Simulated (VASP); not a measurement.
# YS (Fm-3m) in VASP: a series of runs

Aim: see how the results for YS move with the level of theory and the settings. Levels: PBEsol, PBEsol+U. Tasks: single point.

All numbers are computed with VASP 6.6.1; they aren't measurements. Logs are shortened: lines on timing, memory, paths and dates and some standing lists are left out, and cuts for length are marked.

## 1. The cell of the first run

The structure is cubic, space group Fm-3m (No. 225). The conventional cell has a = 5.460 Å, b = 5.460 Å, c = 5.460 Å, α = 90.00°, β = 90.00°, γ = 90.00°. Y (site symmetry m-3m) has 6 S at 2.73 Å within 3.6 Å. S (site symmetry m-3m) has 6 Y at 2.73 Å within 3.6 Å.

## 2. Single point, PBEsol

Contents of INCAR:

```
SYSTEM = YS
ALGO = Normal
EDIFF = 1E-6
ENCUT = 520
GGA = PS
ISIF = 2
ISMEAR = -1
LASPH = .TRUE.
LCHARG = .FALSE.
LREAL = .FALSE.
LWAVE = .FALSE.
NBANDS = 16
NELM = 80
PREC = Accurate
SIGMA = 0.02
```

Contents of KPOINTS:

```
k-points
0
G
  9 9 9
  0 0 0
```

Contents of POSCAR:

```
YS
1.0
    0.0000000000      2.7300911120      2.7300911120
    2.7300911120      0.0000000000      2.7300911120
    2.7300911120      2.7300911120      0.0000000000
Y S
1 1
Direct
    0.5000000000      0.5000000000      0.5000000000
    0.0000000000      0.0000000000      0.0000000000
```

Potentials or basis: VASP PAW PBE potentials, release 64 (Y_sv, S).

Launch:

```sh
cat potpaw_PBE.64/Y_sv/POTCAR potpaw_PBE.64/S/POTCAR > POTCAR
mpirun -np 1 vasp_std > vasp.out
```

OUTCAR:

```text
SYSTEM = YS
   EDIFF = 1E-6
   ENCUT = 520
   GGA = PS
   ISIF = 2
   ISMEAR = -1
   LASPH = .TRUE.
   LREAL = .FALSE.
   NELM = 80
   PREC = Accurate

 ion  position               nearest neighbor table
   1  0.500  0.500  0.500-   2 2.73   2 2.73   2 2.73   2 2.73   2 2.73   2 2.73
   2  0.000  0.000  0.000-   1 2.73   1 2.73   1 2.73   1 2.73   1 2.73   1 2.73

  LATTYP: Found a face centered cubic cell.
 ALAT       =     5.4601822240

  Lattice vectors:

 A1 = (   0.0000000000,   2.7300911120,   2.7300911120)
 A2 = (   2.7300911120,   0.0000000000,   2.7300911120)
 A3 = (   2.7300911120,   2.7300911120,   0.0000000000)

Analysis of symmetry for initial positions (statically):
=====================================================================
 Subroutine PRICEL returns:
 Original cell was already a primitive cell.

 Routine SETGRP: Setting up the symmetry group for a
 face centered cubic supercell.

 Subroutine GETGRP returns: Found 48 space group operations
 (whereof 48 operations were pure point group operations)
 out of a pool of 48 trial point group operations.

The static configuration has the point symmetry O_h .

Analysis of symmetry for dynamics (positions and initial velocities):
=====================================================================
 Subroutine PRICEL returns:
 Original cell was already a primitive cell.

 Routine SETGRP: Setting up the symmetry group for a
 face centered cubic supercell.

 Subroutine GETGRP returns: Found 48 space group operations
 (whereof 48 operations were pure point group operations)
 out of a pool of 48 trial point group operations.

The dynamic configuration has the point symmetry O_h .

 Subroutine INISYM returns: Found 48 space group operations
 (whereof 48 operations are pure point group operations),
 and found     1 'primitive' translations

----------------------------------------------------------------------------------------

                                     Primitive cell

  volume of cell :      40.6969

  direct lattice vectors                    reciprocal lattice vectors
     0.000000000  2.730091112  2.730091112    -0.183144071  0.183144071  0.183144071
     2.730091112  0.000000000  2.730091112     0.183144071 -0.183144071  0.183144071
     2.730091112  2.730091112  0.000000000     0.183144071  0.183144071 -0.183144071

  length of vectors
     3.860931877  3.860931877  3.860931877     0.317214836  0.317214836  0.317214836

  position of ions in fractional coordinates (direct lattice)
     0.500000000  0.500000000  0.500000000
     0.000000000  0.000000000  0.000000000

  ion indices of the primitive-cell ions
   primitive index   ion index
                 1           1
                 2           2

----------------------------------------------------------------------------------------

 KPOINTS: k-points

Automatic generation of k-mesh.
 Grid dimensions read from file:
 generate k-points for:    9    9    9

 Generating k-lattice:

  Cartesian coordinates                     Fractional coordinates (reciprocal lattice)
    -0.020349341  0.020349341  0.020349341     0.111111111  0.000000000  0.000000000
     0.020349341 -0.020349341  0.020349341     0.000000000  0.111111111  0.000000000
     0.020349341  0.020349341 -0.020349341     0.000000000  0.000000000  0.111111111

  Length of vectors
     0.035246093  0.035246093  0.035246093

  Shift w.r.t. Gamma in fractional coordinates (k-lattice)
     0.000000000  0.000000000  0.000000000

 Subroutine IBZKPT returns following result:
 ===========================================

 Found     35 irreducible k-points:

 Following reciprocal coordinates:
            Coordinates               Weight
  0.000000  0.000000  0.000000      1.000000
  0.111111  0.000000  0.000000      8.000000
  0.222222  0.000000  0.000000      8.000000
  0.333333  0.000000  0.000000      8.000000
  0.444444  0.000000  0.000000      8.000000
  0.111111  0.111111  0.000000      6.000000
[... 16 lines left out ...]
 -0.333333  0.333333  0.000000     12.000000
  0.444444  0.444444  0.000000      6.000000
 [... further k-points ...]
   k-points           NKPTS =     35   k-points in BZ     NKDIM =     35   number of bands    NBANDS=     16
   number of dos      NEDOS =    301   number of ions     NIONS =      2
   total plane-waves  NPLWV =  27000
   dimension x,y,z NGX =    30 NGY =   30 NGZ =   30
   dimension x,y,z NGXF=    60 NGYF=   60 NGZF=   60
   ions per type =               1   1
   NGX,Y,Z   is equivalent  to a cutoff of  12.92, 12.92, 12.92 a.u.
   NGXF,Y,Z  is equivalent  to a cutoff of  25.84, 25.84, 25.84 a.u.
 SYSTEM =  YS
   PREC   = accura    normal or accurate (medium, high low for compatibility)
   ISTART =      0    job   : 0-new  1-cont  2-samecut
   ICHARG =      2    charge: 1-file 2-atom 10-const
   ISPIN  =      1    spin polarized calculation?
   LNONCOLLINEAR =      F non collinear calculations
   LSORBIT =      F    spin-orbit coupling
   LASPH  =      T    aspherical Exc in radial PAW
   ENCUT  =  520.0 eV  38.22 Ry    6.18 a.u.   7.18  7.18  7.18*2*pi/ulx,y,z
   NELM   =     80;   NELMIN=  2; NELMDL= -5     # of ELM steps
   EDIFF  = 0.1E-05   stopping-criterion for ELM
   LREAL  =      F    real-space projection
   EDIFFG = 0.1E-04   stopping-criterion for IOM
   NSW    =      0    number of steps for IOM
   IBRION =     -1    ionic relax: 0-MD 1-quasi-New 2-CG
   NFREE  =      0    steps in history (QN), initial steepest desc. (CG)
   ISIF   =      2    stress and relaxation
   ISYM   =      2    0-nonsym 1-usesym 2-fastsym
   POTIM  = 0.5000    time-step for ionic-motion
   TEBEG  =    0.0;   TEEND  =   0.0 temperature during run
   PSTRESS=    0.0 pullay stress
   NELECT =      17.0000    total number of electrons
   NUPDOWN=      -1.0000    fix difference up-down
   EMIN   =  10.00;   EMAX   =-10.00  energy-range for DOS
   EFERMI =   0.00;   METHOD = LEGACY
   ISMEAR =    -1;   SIGMA  =   0.02  broadening in eV -4-tet -1-fermi 0-gaus
   EFERMI_NEDOS =   21; number of points for ismear=-14 and -15
   IALGO  =     38    algorithm
   IMIX   =      4    mixing-type and parameters
     AMIX     =   0.40;   BMIX     =  1.00
     AMIX_MAG =   1.60;   BMIX_MAG =  1.00
  volume/ion in A,a.u.               =      20.35       137.32
  Fermi-wavevector in a.u.,A,eV,Ry     =   1.223782  2.312612 20.376656  1.497642
  Thomas-Fermi vector in A             =   2.358880
   LORBIT       =      0    0 simple, 1 ext, 2 COOP (PROOUT), +10 PAW based schemes
   GGA     = PS    functional components
   LHFCALC =     F    Hartree Fock is set to
   AEXX    =    0.0000 exact exchange contribution
   IVDW    =     0    specifies the selected vdW correction
   LEPSILON=     F    determine dielectric tensor
   LRPA    =     F    only Hartree local field effects (RPA)
 non-spin polarized calculation
  energy-cutoff  :      520.00
  volume of cell :       40.70
 maximum number of plane-waves:      1113
 NGX is ok and might be reduce to    30
   NGX = 15   NGY = 15   NGZ = 15

 number of electron      17.0000000 magnetization

 Free energy of the ion-electron system (eV)
  ---------------------------------------------------
  ext. energy  EPLUGINS =         0.00000000
  ---------------------------------------------------
  free energy    TOTEN  =       -15.48070788 eV

  energy without entropy =      -15.47853541  energy(sigma->0) =      -15.47962164

 E-fermi :   6.8405     XC(G=0): -10.7536

 val. band max:        6.8324465149   @ k =   0.4444   0.2222   0.1111
 cond. band min:       6.8950769925   @ k =   0.1111   0.0000   0.0000
 fundamental gap:      0.0626304776
 Fermi energy:         6.8404710732

 k-point     1 :       0.0000    0.0000    0.0000
  band No.  band energies     occupation
      1     -36.3593      2.00000
      2     -16.3183      2.00000
      3     -16.3183      2.00000
      4     -16.3183      2.00000
      5      -8.2912      2.00000
      6       3.4666      2.00000
[... 8 lines left out ...]
     15      13.6333      0.00000
     16      19.6251      0.00000

 k-point     2 :       0.1111    0.0000    0.0000
  band No.  band energies     occupation
      1     -36.3555      2.00000
      2     -16.3786      2.00000
      3     -16.3224      2.00000
      4     -16.3224      2.00000
      5      -8.1436      2.00000
      6       2.7821      2.00000
[... 8 lines left out ...]
     15      14.2144      0.00000
     16      18.4879      0.00000

 k-point     3 :       0.2222    0.0000    0.0000
  band No.  band energies     occupation
      1     -36.3459      2.00000
      2     -16.5255      2.00000
      3     -16.3328      2.00000
      4     -16.3328      2.00000
      5      -7.7584      2.00000
      6       1.5257      2.00000
[... 8 lines left out ...]
     15      15.1864      0.00000
     16      17.1804      0.00000

 k-point     4 :       0.3333    0.0000    0.0000
  band No.  band energies     occupation
      1     -36.3350      2.00000
      2     -16.6834      2.00000
      3     -16.3446      2.00000
      4     -16.3446      2.00000
      5      -7.2901      2.00000
      6       0.4085      2.00000
[... 8 lines left out ...]
     15      15.0442      0.00000
     16      15.1631      0.00000
[... 324 lines left out ...]
 k-point    22 :      -0.4444    0.3333    0.0000
  band No.  band energies     occupation
      1     -36.3182      2.00000
      2     -16.6344      2.00000
      3     -16.5223      2.00000
      4     -16.4215      2.00000
      5      -7.3914      2.00000
      6       1.1413      2.00000
[... 8 lines left out ...]
     15      13.9999      0.00000
     16      16.3006      0.00000

 k-point    23 :      -0.3333    0.3333    0.0000
  band No.  band energies     occupation
      1     -36.3192      2.00000
      2     -16.6214      2.00000
      3     -16.5630      2.00000
      4     -16.3959      2.00000
      5      -7.2378      2.00000
      6       0.7236      2.00000
[... 8 lines left out ...]
     15      14.2904      0.00000
     16      14.9927      0.00000

 k-point    24 :       0.4444    0.4444    0.0000
  band No.  band energies     occupation
      1     -36.3181      2.00000
      2     -16.6556      2.00000
      3     -16.4494      2.00000
      4     -16.4494      2.00000
      5      -7.6258      2.00000
      6       1.2296      2.00000
[... 8 lines left out ...]
     15      14.5617      0.00000
     16      17.1878      0.00000

 [... further k-points ...]
[... 5 lines left out ...]
  --------------------------------------------------------------------------------------
  -------------------------------------------------------------------------------------
  Total       -0.0165905     -0.0165905     -0.0165905      0.0000000      0.0000000      0.0000000
  in kB       -0.6531417     -0.6531417     -0.6531417      0.0000000      0.0000000      0.0000000
  external PRESSURE =      -0.6531417 kB  Pullay stress =       0.0000000 kB

 VOLUME and BASIS-vectors are now :
 -----------------------------------------------------------------------------
  energy-cutoff  :      520.00
  volume of cell :       40.70
      direct lattice vectors                 reciprocal lattice vectors
     0.000000000  2.730091112  2.730091112    -0.183144071  0.183144071  0.183144071
     2.730091112  0.000000000  2.730091112     0.183144071 -0.183144071  0.183144071
     2.730091112  2.730091112  0.000000000     0.183144071  0.183144071 -0.183144071

 POSITION                                       TOTAL-FORCE (eV/Angst)
 -----------------------------------------------------------------------------------
      2.73009      2.73009      2.73009        -0.000000     -0.000000     -0.000000
      0.00000      0.00000      0.00000         0.000000      0.000000      0.000000
 -----------------------------------------------------------------------------------
    total drift:                                0.000000     -0.000000      0.000000

  FREE ENERGIE OF THE ION-ELECTRON SYSTEM (eV)
  ---------------------------------------------------
  free  energy   TOTEN  =       -15.4807078769 eV

  energy  without entropy=      -15.4785354105  energy(sigma->0) =      -15.47962164
```

It took 17 s on 1 thread of Intel Xeon Platinum 8488C (Sapphire Rapids), shared host; peak memory 0.19 GiB.

Results:

```yaml
Free_energy: -15.4807 eV
Pressure: -0.1 GPa
Band_gap_on_the_k_mesh: zero (an odd number of electrons rules out a gap without spin polarisation)
```

Levels at points of the mesh, in eV from the Fermi level:
```tsv
k point	band 7	band 8	band 9	band 10	band 11	band 12
(0.00, 0.00, 0.00)	-3.37	-3.37	-0.20	-0.20	-0.20	0.66
```

Caveat: the PAW data sets were made with another functional, which shifts forces and pressure a little.

## 3. Single point, PBEsol+U

Contents of INCAR:

```
  PREC = Accurate
  ENCUT = 520
  EDIFF = 1E-6
  ISMEAR = -1
  SIGMA = 0.02
  LREAL = F
  LASPH = T
  NELM = 150
  ALGO = Normal
  ISIF = 2
  LWAVE = F
  LCHARG = F
  LMAXMIX = 4
  LDAU = T
  LDAUTYPE = 2
  LDAUL = 2 -1
  LDAUU = 1 0
  LDAUJ = 0 0
  LDAUPRINT = 1
  GGA = PS
  NBANDS = 16
```

Contents of KPOINTS:

```
Automatic mesh
0
Gamma
  11 11 11
```

POSCAR is that of step 2.

Potentials or basis: VASP PAW PBE potentials, release 64 (Y_sv, S).

Launch:

```sh
cat potpaw_PBE.64/Y_sv/POTCAR potpaw_PBE.64/S/POTCAR > POTCAR
mpirun -np 1 vasp_std > vasp.out
```

OUTCAR:

```text
PREC = Accurate
   ENCUT = 520
   EDIFF = 1E-6
   ISMEAR = -1
   LREAL = F
   LASPH = T
   NELM = 150
   ISIF = 2
   GGA = PS

 ion  position               nearest neighbor table
   1  0.500  0.500  0.500-   2 2.73   2 2.73   2 2.73   2 2.73   2 2.73   2 2.73
   2  0.000  0.000  0.000-   1 2.73   1 2.73   1 2.73   1 2.73   1 2.73   1 2.73

  LATTYP: Found a face centered cubic cell.
 ALAT       =     5.4601822240

  Lattice vectors:

 A1 = (   0.0000000000,   2.7300911120,   2.7300911120)
 A2 = (   2.7300911120,   0.0000000000,   2.7300911120)
 A3 = (   2.7300911120,   2.7300911120,   0.0000000000)

Analysis of symmetry for initial positions (statically):
=====================================================================
 Subroutine PRICEL returns:
 Original cell was already a primitive cell.

 Routine SETGRP: Setting up the symmetry group for a
 face centered cubic supercell.

 Subroutine GETGRP returns: Found 48 space group operations
 (whereof 48 operations were pure point group operations)
 out of a pool of 48 trial point group operations.

The static configuration has the point symmetry O_h .
[... 196 lines left out ...]
  energy without entropy =      -14.95588063  energy(sigma->0) =      -14.95645644

 E-fermi :   6.9828     XC(G=0): -10.7552

 val. band max:        6.9567588804   @ k =   0.4545   0.1818   0.0000
 cond. band min:       6.9965677816   @ k =  -0.0909   0.0909   0.0000
 fundamental gap:      0.0398089012
 Fermi energy:         6.9827716013

 k-point     1 :       0.0000    0.0000    0.0000
  band No.  band energies     occupation
      1     -36.4609      2.00000
      2     -16.4104      2.00000
      3     -16.4104      2.00000
      4     -16.4104      2.00000
      5      -8.2398      2.00000
      6       3.5184      2.00000
[... 433 lines left out ...]
      3     -16.4952      2.00000
      4     -16.4233      2.00000
      5      -7.4482      2.00000
      6       0.9275      2.00000
[... 8 lines left out ...]
     15      15.0631      0.00000
     16      15.6588      0.00000

 [... further k-points ...]

------------------------ aborting loop because EDIFF is reached ----------------------------------------

  FORCE on cell =-STRESS in cart. coord.  units (eV):
  Direction    XX          YY          ZZ          XY          YZ          ZX
  --------------------------------------------------------------------------------------
  -------------------------------------------------------------------------------------
  Total        0.5045734      0.5045734      0.5045734     -0.0000000     -0.0000000      0.0000000
  in kB       19.8643129     19.8643129     19.8643129     -0.0000000     -0.0000000      0.0000000
  external PRESSURE =      19.8643129 kB  Pullay stress =       0.0000000 kB

 VOLUME and BASIS-vectors are now :
 -----------------------------------------------------------------------------
  energy-cutoff  :      520.00
  volume of cell :       40.70
      direct lattice vectors                 reciprocal lattice vectors
     0.000000000  2.730091112  2.730091112    -0.183144071  0.183144071  0.183144071
     2.730091112  0.000000000  2.730091112     0.183144071 -0.183144071  0.183144071
     2.730091112  2.730091112  0.000000000     0.183144071  0.183144071 -0.183144071

 POSITION                                       TOTAL-FORCE (eV/Angst)
 -----------------------------------------------------------------------------------
      2.73009      2.73009      2.73009        -0.000000     -0.000000     -0.000000
      0.00000      0.00000      0.00000         0.000000      0.000000      0.000000
 -----------------------------------------------------------------------------------
    total drift:                                0.000000     -0.000000      0.000000

  FREE ENERGIE OF THE ION-ELECTRON SYSTEM (eV)
  ---------------------------------------------------
  free  energy   TOTEN  =       -14.9570322561 eV

  energy  without entropy=      -14.9558806308  energy(sigma->0) =      -14.95645644
```

Wall time 24 s (1 thread of Intel Xeon Platinum 8488C (Sapphire Rapids), shared host); peak memory 0.2 GiB.

What came out:

```yaml
Free_energy: -14.9570 eV
Pressure: 2.0 GPa
Band_gap_on_the_k_mesh: zero (an odd number of electrons rules out a gap without spin polarisation)
```

Eigenvalues of the final occupation matrices:
```csv
site,spin,trace,eigenvalues
site 1 d,1,0.57,0.11 0.11 0.11 0.12 0.12
site 1 d,2,0.57,0.11 0.11 0.11 0.12 0.12
```

Caveat: the PAW data sets were made with another functional, which shifts forces and pressure a little; U without spin polarisation on a metal has little footing.

The gap in the log of VASP goes by the Fermi energy; the results here count the filled bands.